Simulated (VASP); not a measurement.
Level of theory: RPBE GGA, VASP's PBE PAW potentials (set 64) (plane waves; VASP).

The input files of a VASP run:

### KPOINTS
```
k-points along high-symmetry lines
15
Line-mode
Reciprocal
  0.000000   0.000000   0.000000 ! GAMMA
  0.500000   0.000000   0.500000 ! X

  0.500000   0.000000   0.500000 ! X
  0.625000   0.250000   0.625000 ! U

  0.375000   0.375000   0.750000 ! K
  0.000000   0.000000   0.000000 ! GAMMA

  0.000000   0.000000   0.000000 ! GAMMA
  0.500000   0.500000   0.500000 ! L

  0.500000   0.500000   0.500000 ! L
  0.500000   0.250000   0.750000 ! W

  0.500000   0.250000   0.750000 ! W
  0.500000   0.000000   0.500000 ! X
```

File POSCAR:
```
Na2S
6.6782830
  0.0000000000   0.4999999761   0.4999999761
  0.4999999761   0.0000000000   0.4999999761
  0.4999999761   0.4999999761   0.0000000000
Na S
2 1
Direct
  0.2500000000   0.2500000000   0.2500000000
  0.7500000000   0.7500000000   0.7500000000
  0.0000000000   0.0000000000   0.0000000000
```

### INCAR
```
ALGO = Normal
EDIFF = 1E-7
ENCUT = 520
GGA = RP
ICHARG = 11
ISMEAR = 0
LASPH = .TRUE.
LCHARG = .FALSE.
LORBIT = 11
LREAL = .FALSE.
LWAVE = .FALSE.
NELM = 100
PREC = Accurate
SIGMA = 0.05
SYSTEM = Na2S
```

POTCAR, in this order: Na_pv S (PBE.64 set). Program: vasp_std. Read from the step before: CHGCAR.

Output

### OSZICAR
```
       N       E                     dE             d eps       ncg     rms          rms(c)
DAV:   1     0.142141925200E+03    0.14214E+03   -0.10541E+04  2520   0.145E+03
DAV:   2     0.198545326304E+01   -0.14016E+03   -0.13752E+03  2706   0.364E+02
DAV:   3    -0.892715969521E+01   -0.10913E+02   -0.10592E+02  3144   0.984E+01
DAV:   4    -0.915104765126E+01   -0.22389E+00   -0.22371E+00  2994   0.146E+01
DAV:   5    -0.915524582198E+01   -0.41982E-02   -0.41979E-02  3262   0.214E+00
DAV:   6    -0.915541211205E+01   -0.16629E-03   -0.16629E-03  3092   0.399E-01
DAV:   7    -0.915542213903E+01   -0.10027E-04   -0.10027E-04  3372   0.915E-02
DAV:   8    -0.915542268251E+01   -0.54348E-06   -0.54345E-06  3086   0.189E-02
DAV:   9    -0.915542271345E+01   -0.30935E-07   -0.30948E-07  2670   0.412E-03
   1 F= -.91554227E+01 E0= -.91554227E+01  d E =-.613181E-15
```

**OUTCAR**
```
 val. band max:        0.0785416458   @ k =   0.0000   0.0000   0.0000

 cond. band min:       2.5856439514   @ k =   0.0000   0.0000   0.0000



 k-point     1 :       0.0000    0.0000    0.0000
  band No.  band energies     occupation
      1     -22.3299      2.00000
      2     -22.3298      2.00000
      3     -22.3298      2.00000
      4     -22.2872      2.00000
      5     -22.2872      2.00000
      6     -22.2872      2.00000
      7      -9.9653      2.00000
      8       0.0785      2.00000
      9       0.0785      2.00000
     10       0.0785      2.00000
     11       2.5856      0.00000
     12       7.7428      0.00000
     13       7.7428      0.00000
     14       7.7428      0.00000

 k-point     2 :       0.0357    0.0000    0.0357
  band No.  band energies     occupation
      1     -22.3300      2.00000
      2     -22.3300      2.00000
      3     -22.3292      2.00000
      4     -22.2880      2.00000
      5     -22.2872      2.00000
      6     -22.2872      2.00000
      7      -9.9620      2.00000
      8       0.0428      2.00000
      9       0.0727      2.00000
     10       0.0727      2.00000
     11       2.6412      0.00000
     12       7.7104      0.00000
     13       7.7587      0.00000
     14       7.7587      0.00000

 k-point     3 :       0.0714    0.0000    0.0714
  band No.  band energies     occupation
      1     -22.3303      2.00000
      2     -22.3303      2.00000
      3     -22.3272      2.00000
      4     -22.2903      2.00000
      5     -22.2870      2.00000
      6     -22.2870      2.00000
      7      -9.9524      2.00000
      8      -0.0546      2.00000
      9       0.0554      2.00000
     10       0.0554      2.00000
     11       2.7970      0.00000
     12       7.6182      0.00000
     13       7.8062      0.00000
     14       7.8062      0.00000

 k-point     4 :       0.1071    0.0000    0.1071
  band No.  band energies     occupation
      1     -22.3308      2.00000
...
```

The density is held fixed in this step, so its total energy and stress have no physical meaning.

The compound is Na2S in the antifluorite structure. It was relaxed first, which changed the volume by +6 %.
